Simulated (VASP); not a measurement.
# Quasiparticle energies of SnSe2 in VASP, part 2 of 3

How does the gap of SnSe2 change from the starting functional to GW? The cell is of the CdI2 type, one of the forms listed for this formula. The start is a cell from a database of measured crystal structures.

VASP 6.6.1, plane waves and PAW; the level of theory is named at each step.

So far, gap on the k-mesh (eV): step 3 (empty bands, k-mesh 3×3×2) 1.06.

## (4) G0W0, k-mesh 3×3×2

This step: G0W0 on PBE; plane waves and PAW (Sn_d_GW, Se_GW) (VASP 6.6.1).

G0W0 keeps orbitals and screening fixed and shifts each of the lowest NBANDSGW levels once.

Input file INCAR:

```
SYSTEM = SnSe2
PREC = Accurate
ENCUT = 300
ISMEAR = 0
SIGMA = 0.01
LREAL = .FALSE.
GGA = PE
NBANDS = 176
ALGO = EVGW0
NELMGW = 1
ENCUTGW = 100
NOMEGA = 48
PRECFOCK = Fast
NBANDSGW = 24
LWAVE = .FALSE.
LCHARG = .FALSE.
```

Input file POSCAR:

```
SnSe2
1.0
    3.8110000000      0.0000000000      0.0000000000
   -1.9055000000      3.3004228138      0.0000000000
    0.0000000000      0.0000000000      6.1360000000
Sn Se
1 2
Direct
    0.0000000000      0.0000000000      0.0000000000
    0.3333333333      0.6666666667      0.2490000000
    0.6666666667      0.3333333333      0.7510000000
```

Input file KPOINTS:

```
Automatic mesh
0
Gamma
3 3 2
0 0 0
```

Potentials, in the order of the species: Sn_d_GW and Se_GW (PBE family, release 64).

On the command line:

```
$ mpirun -np 8 vasp_std
```

The program printed:

```text
[banner, memory and clock lines left out]
running    8 mpi-ranks, on    1 nodes
 distrk:  each k-point on    8 cores,    1 groups
 distr:  one band on    1 cores,    8 groups

 POSCAR found type information on POSCAR SnSe
 POSCAR found :  2 types and       3 ions
 [... a notice as in an earlier step ...]

|                                                                             |
|           W    W    AA    RRRRR   N    N  II  N    N   GGGG   !!!           |
|           W    W   A  A   R    R  NN   N  II  NN   N  G    G  !!!           |
|           W    W  A    A  R    R  N N  N  II  N N  N  G       !!!           |
|           W WW W  AAAAAA  RRRRR   N  N N  II  N  N N  G  GGG   !            |
|           WW  WW  A    A  R   R   N   NN  II  N   NN  G    G                |
|           W    W  A    A  R    R  N    N  II  N    N   GGGG   !!!           |
|                                                                             |
|     The default for ENCUTGWSOFT is different in this version of VASP.       |
|     please manually set ENCUTGWSOFT =100 in the INCAR file.                 |
|                                                                             |

 LDA part: xc-table for (Slater+PW92), standard interpolation
 found WAVECAR, reading the header
 POSCAR, INCAR and KPOINTS ok, starting setup
 FFT: planning ... GRIDC
 FFT: planning ... GRID_SOFT
 FFT: planning ... GRID
 reading WAVECAR
 the WAVECAR file was read successfully
 initial charge from wavefunction
 available memory per node:     24.11 GB, setting MAXMEM to     24687

 The Fermi energy was updated, please check that it is located mid-gap
 values below the HOMO (VB) or above the LUMO (CB) will cause erroneous energies
 E-fermi :   3.9177

 calculate exact exchange contribution
 the WAVEDER file was read successfully
energies w=
    0.000    0.000    0.470    0.000    0.939    0.000    1.404    0.000
    1.863    0.000    2.316    0.000    2.761    0.000    3.198    0.000
    3.626    0.000    4.047    0.000    4.460    0.000    4.867    0.000
    5.268    0.000    5.664    0.000    6.057    0.000    6.447    0.000
    6.838    0.000    7.229    0.000    7.623    0.000    8.023    0.000
    8.429    0.000    8.844    0.000    9.271    0.000    9.713    0.000
   10.173    0.000   10.654    0.000   11.161    0.000   11.699    0.000
   12.274    0.000   12.893    0.000   13.565    0.000   14.302    0.000
   15.115    0.000   16.025    0.000   17.050    0.000   18.222    0.000
   19.579    0.000   21.174    0.000   23.080    0.000   25.405    0.000
   28.308    0.000   32.039    0.000   37.011    0.000   43.959    0.000
   54.336    0.000   71.458    0.000  104.924    0.000  198.858    0.000
 responsefunction array rank=     192
 LDA part: xc-table for (Slater+PW92), standard interpolation

 min. memory requirement per mpi rank     93.0 MB, per node    744.4 MB

 allocating   6 responsefunctions rank=   192
 shmem allocating  48 responsefunctions rank=   192
 response function shared by NCSHMEM nodes    1
 Doing            6  frequencies on each core in blocks of           48
NQ=   1    0.0000    0.0000    0.0000,
|.........|.........|.........|.........|.........|.........|.........|.........
 performed        126000 updates of chi_q(r,r)
 total number of BLAS operations         26.33 Gflops
NQ=   2    0.3333    0.0000    0.0000,
|.........|.........|.........|.........|.........|.........|.........|.........
 performed        354000 updates of chi_q(r,r)
 total number of BLAS operations         80.37 Gflops
NQ=   3    0.3333    0.3333    0.0000,
|.........|.........|.........|.........|.........|.........|.........|.........
 performed        514000 updates of chi_q(r,r)
 total number of BLAS operations        123.44 Gflops
NQ=   4    0.0000    0.0000    0.5000,
|.........|.........|.........|.........|.........|.........|.........|.........
 performed        640000 updates of chi_q(r,r)
 total number of BLAS operations        155.63 Gflops
NQ=   5    0.3333    0.0000    0.5000,
|.........|.........|.........|.........|.........|.........|.........|.........
 performed        868000 updates of chi_q(r,r)
 total number of BLAS operations        208.42 Gflops
NQ=   6    0.3333    0.3333    0.5000,
|.........|.........|.........|.........|.........|.........|.........|.........
 performed       1028000 updates of chi_q(r,r)
 total number of BLAS operations        252.92 Gflops
 resolving degeneracies of screened two electron integrals

 calculate QP shifts <psi_nk| G(iteration)W_0 |psi_nk>: iteration 1
 entering main loop
```

Wall time 10 s (8 MPI ranks of AMD EPYC 9R45, shared host); peak memory 1.1 GiB; 69 s of CPU time.

Parts of OUTCAR (step 4):

```text
The static configuration has the point symmetry D_3d.

 Found      6 irreducible k-points:

   k-points           NKPTS =      6   k-points in BZ     NKDIM =     18   number of bands    NBANDS=    176

   NELECT =      26.0000    total number of electrons

 E-fermi :   3.9177

 QP shifts <psi_nk| G(iteration)W_0 |psi_nk>: iteration 1
 for sc-GW calculations column KS-energies equals QP-energies in previous step
 and V_xc(KS)=  KS-energies - (<T + V_ion + V_H > + <T+V_H+V_ion>^1  + <V_x>^1)
 k-point   1 :       0.0000    0.0000    0.0000
  band No.  KS-energies  QP-energies   sigma(KS)   V_xc(KS)     V^pw_x(r,r')   Z            occupation Imag(sigma)
    ...
     10       2.6891       2.2806     -12.8188     -12.2615     -14.9482       0.7331       2.0000       0.1518
     11       3.0054       2.6562     -12.7563     -12.2741     -14.7845       0.7241       2.0000       0.1489
     12       3.0054       2.6562     -12.7563     -12.2741     -14.7845       0.7241       2.0000       0.1489
     13       3.3876       3.0415     -12.8495     -12.3802     -14.7417       0.7374       2.0000       0.1269
     14       4.4477       4.7032     -11.0086     -11.3442      -7.3796       0.7614       0.0000      -0.0424
     15       6.3017       6.4717      -9.7955     -10.0165      -5.4853       0.7689       0.0000      -0.0984
     16       7.9930       8.2618     -10.6843     -11.0422      -6.1710       0.7510       0.0000      -0.1331
     17       7.9930       8.2618     -10.6843     -11.0422      -6.1710       0.7510       0.0000      -0.1331
    ...

 k-point   2 :       0.3333    0.0000    0.0000
  band No.  KS-energies  QP-energies   sigma(KS)   V_xc(KS)     V^pw_x(r,r')   Z            occupation Imag(sigma)
    ...
     10       0.5225      -0.0004     -11.6696     -10.9686     -14.2996       0.7459       2.0000       0.3329
     11       1.0150       0.5363     -12.2824     -11.6359     -14.8149       0.7405       2.0000       0.2698
     12       2.8358       2.4571     -12.2690     -11.7519     -14.1900       0.7324       2.0000       0.1345
     13       3.1900       2.8340     -12.8174     -12.3290     -14.7651       0.7291       2.0000       0.1337
     14       4.8939       5.0492     -11.0798     -11.2868      -7.5220       0.7504       0.0000      -0.0596
     15       7.3471       7.5380      -9.9494     -10.1987      -5.6249       0.7659       0.0000      -0.1134
     16       8.8765       9.1434     -10.6127     -10.9700      -6.0552       0.7471       0.0000      -0.1541
     17       9.1837       9.1775      -9.0548      -9.0466      -4.6059       0.7632       0.0000      -0.1461
    ...

 k-point   3 :       0.3333    0.3333    0.0000
  band No.  KS-energies  QP-energies   sigma(KS)   V_xc(KS)     V^pw_x(r,r')   Z            occupation Imag(sigma)
    ...
     10      -0.3269      -0.8665     -11.8266     -11.1123     -14.5101       0.7555       2.0000       0.3782
     11       0.0251      -0.5290     -11.9485     -11.2021     -14.5704       0.7423       2.0000       0.3293
     12       1.8635       1.4207     -11.7695     -11.1624     -14.0859       0.7293       2.0000       0.2226
     13       1.8635       1.4207     -11.7695     -11.1624     -14.0859       0.7293       2.0000       0.2226
     14       4.8021       4.9285     -10.6602     -10.8280      -7.2578       0.7536       0.0000      -0.0545
     15      10.0250      10.4004     -11.0957     -11.5898      -6.2416       0.7597       0.0000      -0.2620
     16      10.0250      10.4004     -11.0957     -11.5898      -6.2416       0.7597       0.0000      -0.2620
     17      10.5832      10.9688     -11.3274     -11.8433      -6.1645       0.7473       0.0000      -0.3098
    ...

[... 7 parts as in an earlier step ...]

[... 3 further parts left out ...]
```

This step gave:

```yaml
quasiparticle_gap_on_the_mesh: 1.662 eV
smallest_direct_quasiparticle_gap_on_the_mesh: 1.662 eV
gap_of_the_starting_orbitals_on_the_mesh: 1.060 eV
```

GW takes the gap from 1.060 to 1.662 eV. The mesh misses a band edge: at the starting level the path gave a gap 0.35 eV smaller. Spin-orbit coupling is left out. The value holds for 176 bands, ENCUTGW = 100 eV and this mesh, and isn't shown to be converged in them.

## (5) Ground state, k-mesh 6×6×4

This step: PBE; plane waves and PAW (Sn_d_GW, Se_GW) (VASP 6.6.1).

Many-body steps start from the orbitals of a self-consistent run, here PBE. EDIFF is tight for accurate orbitals, and a narrow smearing avoids fractional occupations.

Input file INCAR:

```
SYSTEM = SnSe2
PREC = Accurate
ENCUT = 300
EDIFF = 1E-08
NELM = 100
ISMEAR = 0
SIGMA = 0.01
LREAL = .FALSE.
ALGO = Normal
GGA = PE
NBANDS = 19
LORBIT = 11
LWAVE = .TRUE.
LCHARG = .FALSE.
KPAR = 8
```

POSCAR is that of step 4.

Input file KPOINTS:

```
Automatic mesh
0
Gamma
6 6 4
0 0 0
```

On the command line:

```
$ mpirun -np 8 vasp_std
```

The program printed:

```text
[banner, memory and clock lines left out]
running    8 mpi-ranks, on    1 nodes
[...]
[... a notice as in an earlier step ...]

 LDA part: xc-table for (Slater+PW92), standard interpolation
 POSCAR, INCAR and KPOINTS ok, starting setup
[...]
entering main loop
       N       E                     dE             d eps       ncg     rms          rms(c)
DAV:   1     0.156862262268E+03    0.15686E+03   -0.84933E+03  1257   0.351E+03
DAV:   2     0.233918760590E+01   -0.15452E+03   -0.14888E+03  1509   0.682E+02
DAV:   3    -0.116624101927E+02   -0.14002E+02   -0.13839E+02  1424   0.112E+02
DAV:   4    -0.119941791492E+02   -0.33177E+00   -0.33120E+00  1392   0.142E+01
[...]
DAV:  13    -0.117179934292E+02   -0.16097E-06   -0.41607E-07  1378   0.849E-03    0.709E-04
DAV:  14    -0.117179934054E+02    0.23740E-07   -0.76395E-08  1088   0.203E-03    0.205E-04
DAV:  15    -0.117179934098E+02   -0.44229E-08   -0.10214E-08   960   0.161E-03
   1 F= -.11717993E+02 E0= -.11717993E+02  d E =-.383727E-70
 writing wavefunctions
```

It took 2.8 s on 8 MPI ranks; peak memory 1.2 GiB.

From OUTCAR (step 5):

```text
  Total        2.3251772      2.3251772      2.9851817      0.0000000      0.0000000      0.0000000
  in kB       48.2694948     48.2694948     61.9708530      0.0000000      0.0000000      0.0000000
  external PRESSURE =      52.8366142 kB  Pullay stress =       0.0000000 kB

 POSITION                                       TOTAL-FORCE (eV/Angst)
 -----------------------------------------------------------------------------------
      0.00000      0.00000      0.00000         0.000000      0.000000      0.000000
     -0.00000      2.20028      1.52786        -0.000000      0.000000      0.791758
      1.90550      1.10014      4.60814         0.000000      0.000000     -0.791758
 -----------------------------------------------------------------------------------
    total drift:                                0.000000      0.000000      0.000000

  FREE ENERGIE OF THE ION-ELECTRON SYSTEM (eV)
  ---------------------------------------------------
  free  energy   TOTEN  =       -11.7179934098 eV

  energy  without entropy=      -11.7179934098  energy(sigma->0) =      -11.71799341

[... 1 part as in an earlier step ...]

[... 2 further parts left out ...]
[key lines of the parts left out:]
E-fermi :   3.4616
```

Numbers from this step:

```yaml
free_energy_toten: -11.72 eV
fermi_energy: 3.462 eV
pressure: 5.284 GPa
gap_on_the_k_mesh: 0.8098 eV
least_direct_gap_on_the_k_mesh: 1.079 eV
```

The cell has a gap of 0.810 eV on this mesh and a pressure of +5.3 GPa, which holds the misfit of the given cell and coordinates with this functional, and any error of cutoff, mesh and data sets. Spin-orbit coupling is left out, which can shift or reorder these edges. Forces of up to 0.79 eV/Å remain in these settings.

## (6) Empty bands, k-mesh 6×6×4

The empty bands are made again, for the run that follows.

Input file INCAR:

```
SYSTEM = SnSe2
PREC = Accurate
ENCUT = 300
ISMEAR = 0
SIGMA = 0.01
LREAL = .FALSE.
GGA = PE
NBANDS = 176
ALGO = Exact
NELM = 1
LWAVE = .TRUE.
LCHARG = .FALSE.
LOPTICS = .TRUE.
NEDOS = 1000
CSHIFT = 0.1
```

POSCAR is that of step 5.

KPOINTS is that of step 5.

On the command line:

```
$ mpirun -np 8 vasp_std
```

The program printed:

```text
[banner, memory and clock lines left out]
running    8 mpi-ranks, on    1 nodes
[...]
[... a notice as in an earlier step ...]

 LDA part: xc-table for (Slater+PW92), standard interpolation
 found WAVECAR, reading the header
  number of bands has changed, file:    19 present:   176
  trying to continue reading WAVECAR, but it might fail
 POSCAR, INCAR and KPOINTS ok, starting setup
[...]
reading WAVECAR
 random initialization beyond band           19
 the WAVECAR file was read successfully
 initial charge from wavefunction
 entering main loop
       N       E                     dE             d eps       ncg     rms          rms(c)
DIA:   1    -0.117179934171E+02   -0.11718E+02    0.00000E+00     0   0.000E+00
   1 F= -.11717993E+02 E0= -.11717993E+02  d E =-.109553E-18
 writing wavefunctions
 optical routines
 imaginary and real dielectric function
 recalculating local potential from charge density
 direction            1
 direction            2
 direction            3
```

Wall time 8.6 s (8 MPI ranks); peak memory 1.3 GiB; 57 s of CPU time.

Parts of OUTCAR (step 6):

```text
  Total        2.3246136      2.3246136      2.9844826      0.0000000      0.0000000     -0.0000000
  in kB       48.2577959     48.2577959     61.9563401      0.0000000      0.0000000     -0.0000000
  external PRESSURE =      52.8239773 kB  Pullay stress =       0.0000000 kB

 POSITION                                       TOTAL-FORCE (eV/Angst)
 -----------------------------------------------------------------------------------
      0.00000      0.00000      0.00000        -0.000000      0.000000      0.000000
     -0.00000      2.20028      1.52786        -0.000000      0.000000      0.791784
      1.90550      1.10014      4.60814         0.000000     -0.000000     -0.791784
 -----------------------------------------------------------------------------------
    total drift:                                0.000000      0.000000      0.000000

  FREE ENERGIE OF THE ION-ELECTRON SYSTEM (eV)
  ---------------------------------------------------
  free  energy   TOTEN  =       -11.7179934171 eV

  energy  without entropy=      -11.7179934171  energy(sigma->0) =      -11.71799342

[... 1 part as in an earlier step ...]

[... 2 further parts left out ...]
[key lines of the parts left out:]
E-fermi :   3.3962
```

(Part 2 of 3 ends here.)

[Lines on the potential files, build, host, timing and source positions are cut from VASP's logs without a mark.]

[Logs are printed without paths, hosts, clocks, repeated set-up lines and the standing remarks that a program may print on its own settings, such as how far it seeks lower states.]

[Hosts, paths, dates, database ids (printed as entryN), source tags and the programs' standing remarks are cut or masked in the printed files.]

[Pressures printed for these runs are not shown converged in the cutoff: they can be off by several GPa and have the wrong sign.]

[In band tables of VASP the shares of atoms and orbitals are scaled to a sum of 1 inside the atoms' spheres.]
